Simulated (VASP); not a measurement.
Computed with PBE GGA, VASP's PBE PAW potentials (set 64) (plane waves; VASP).

The input files of a VASP run:

**KPOINTS**
```
Regular mesh
0
gamma
  4 5 3
```

### INCAR
```
SYSTEM = SiNi
PREC = Accurate
ENCUT = 300
EDIFF = 1E-6
NELM = 100
ALGO = Normal
LREAL = .FALSE.
LASPH = .TRUE.
ISMEAR = -1
SIGMA = 0.05
GGA = PE
LMAXMIX = 4
LWAVE = .FALSE.
LCHARG = .FALSE.
ISIF = 2
```

### POSCAR
```
SiNi
1
    5.1415400000     0.0000000000     0.0000000000
    0.0000000000     3.3213000000     0.0000000000
    0.0000000000     0.0000000000     5.5697800000
Si Ni
4 4
Direct
  0.8134630000   0.7265400000   0.5981310000
  0.1807530000   0.2793380000   0.4283440000
  0.6728580000   0.2661380000   0.0761320000
  0.3330640000   0.7368260000   0.9166760000
  0.5073340000   0.2252180000   0.6720420000
  0.4901700000   0.7505530000   0.3159590000
  0.9913930000   0.7568160000   0.1904720000
  0.0109650000   0.2585700000   0.8022460000
```

POTCAR, in this order: Si Ni (PBE.64 set). Program: vasp_std.

The resulting files:

File OUTCAR:
```
 ion  position               nearest neighbor table
   1  0.813  0.727  0.598-   8 2.18   6 2.29   5 2.32   5 2.33   8 2.33   7 2.45   2 2.58   2 2.80
                             4 3.04
   2  0.181  0.279  0.428-   5 2.17   8 2.26   7 2.28   6 2.32   7 2.39   6 2.45   1 2.58   1 2.80
  LATTYP: Found a simple orthorhombic cell.
 ALAT       =     3.3213000000
 B/A-ratio  =     1.5480504622
 C/A-ratio  =     1.6769879264
 Subroutine PRICEL returns:
 Original cell was already a primitive cell.
 Subroutine GETGRP returns: Found  1 space group operations
The static configuration has the point symmetry C_1 .
The dynamic configuration has the point symmetry C_1 .
 Subroutine INISYM returns: Found  1 space group operations
 Subroutine IBZKPT returns following result:
 Found     31 irreducible k-points:

 Following reciprocal coordinates:
            Coordinates               Weight
  0.000000  0.000000  0.000000      1.000000
  0.250000  0.000000  0.000000      2.000000
  0.500000  0.000000  0.000000      1.000000
  0.000000  0.200000  0.000000      2.000000
  0.250000  0.200000  0.000000      2.000000
 -0.250000  0.200000  0.000000      2.000000
  0.500000  0.200000  0.000000      2.000000
  0.000000  0.400000  0.000000      2.000000
  0.250000  0.400000  0.000000      2.000000
 -0.250000  0.400000  0.000000      2.000000
  0.500000  0.400000  0.000000      2.000000
  0.000000  0.000000  0.333333      2.000000
  0.250000  0.000000  0.333333      2.000000
  0.250000  0.000000 -0.333333      2.000000
  0.500000  0.000000  0.333333      2.000000
  0.000000  0.200000  0.333333      2.000000
  0.000000  0.200000 -0.333333      2.000000
  0.250000  0.200000  0.333333      2.000000
 -0.250000  0.200000 -0.333333      2.000000
  0.250000 -0.200000 -0.333333      2.000000
 -0.250000 -0.200000  0.333333      2.000000
...
```

OSZICAR:
```
       N       E                     dE             d eps       ncg     rms          rms(c)
DAV:   1     0.278576294623E+03    0.27858E+03   -0.17280E+04  2046   0.130E+03
DAV:   2    -0.310202483867E+02   -0.30960E+03   -0.30294E+03  2046   0.326E+02
DAV:   3    -0.534454757055E+02   -0.22425E+02   -0.21982E+02  2424   0.103E+02
DAV:   4    -0.542143821193E+02   -0.76891E+00   -0.76497E+00  2481   0.183E+01
DAV:   5    -0.542422571489E+02   -0.27875E-01   -0.27856E-01  2608   0.320E+00    0.282E+01
DAV:   6    -0.631029468859E+02   -0.88607E+01   -0.21389E+02  2457   0.184E+02    0.355E+01
DAV:   7    -0.469792097476E+02    0.16124E+02   -0.56596E+01  2337   0.118E+02    0.758E+00
DAV:   8    -0.475492388816E+02   -0.57003E+00   -0.12197E+01  3055   0.362E+01    0.546E+00
DAV:   9    -0.476512963253E+02   -0.10206E+00   -0.37851E+00  3130   0.443E+01    0.628E+00
DAV:  10    -0.472895002287E+02    0.36180E+00   -0.14742E+00  3064   0.252E+01    0.111E+00
DAV:  11    -0.473004496486E+02   -0.10949E-01   -0.15458E-01  3131   0.689E+00    0.107E+00
DAV:  12    -0.472949249638E+02    0.55247E-02   -0.49935E-02  2962   0.511E+00    0.478E-01
DAV:  13    -0.472935298969E+02    0.13951E-02   -0.15875E-02  3111   0.277E+00    0.347E-01
DAV:  14    -0.472925878645E+02    0.94203E-03   -0.50066E-03  3099   0.165E+00    0.135E-01
DAV:  15    -0.472925654321E+02    0.22432E-04   -0.77934E-04  3143   0.391E-01    0.662E-02
DAV:  16    -0.472925452554E+02    0.20177E-04   -0.21118E-04  2786   0.323E-01    0.225E-02
DAV:  17    -0.472925445100E+02    0.74544E-06   -0.30249E-05  3023   0.987E-02    0.767E-03
DAV:  18    -0.472925439604E+02    0.54959E-06   -0.56914E-06  1967   0.379E-02
   1 F= -.47292544E+02 E0= -.47285722E+02  d E =-.136442E-01
```

**OUTCAR**
```
------------------------ aborting loop because EDIFF is reached ----------------------------------------
  FORCE on cell =-STRESS in cart. coord.  units (eV):
  Direction    XX          YY          ZZ          XY          YZ          ZX
  --------------------------------------------------------------------------------------
  Total        4.1728921      3.0136299      3.6437277     -0.6430142     -0.8888880      1.0597929
  in kB       70.2923994     50.7646196     61.3786220    -10.8315793    -14.9733253     17.8522190
  external PRESSURE =      60.8118803 kB  Pullay stress =       0.0000000 kB
  volume of cell :       95.11
      direct lattice vectors                 reciprocal lattice vectors
     5.141540000  0.000000000  0.000000000     0.194494257  0.000000000  0.000000000
     0.000000000  3.321300000  0.000000000     0.000000000  0.301086924  0.000000000
     0.000000000  0.000000000  5.569780000     0.000000000  0.000000000  0.179540305
 POSITION                                       TOTAL-FORCE (eV/Angst)
 -----------------------------------------------------------------------------------
      4.18245      2.41306      3.33146         0.068477      0.859472     -0.980563
      0.92935      0.92777      2.38578        -0.663813     -0.703153     -1.168871
      3.45953      0.88392      0.42404         0.479983     -0.477929      0.286279
      1.71246      2.44722      5.10568        -0.602467      0.165148      0.078286
      2.60848      0.74802      3.74313         0.409299      0.350549      1.193372
      2.52023      2.49281      1.75982         0.165845      0.244732     -0.452455
      5.09729      2.51361      1.06089         0.080004      0.287749     -0.170764
      0.05638      0.85879      4.46833         0.062672     -0.726569      1.214716
 -----------------------------------------------------------------------------------
    total drift:                               -0.000780      0.002175     -0.003707
  FREE ENERGIE OF THE ION-ELECTRON SYSTEM (eV)
  ---------------------------------------------------
  free  energy   TOTEN  =       -47.2925439604 eV

  energy  without entropy=      -47.2788997774  energy(sigma->0) =      -47.28572187
```
(Selected blocks of OUTCAR.)

At this cut-off the stress carries a Pulay error, which pulls relaxed volumes low.

The structure comes from a computed database's SiNi entry, a phase known from measurement. The cell was not relaxed at this level, atoms are displaced from their ideal sites. The run is not spin-polarised, so no magnetic state was tried.
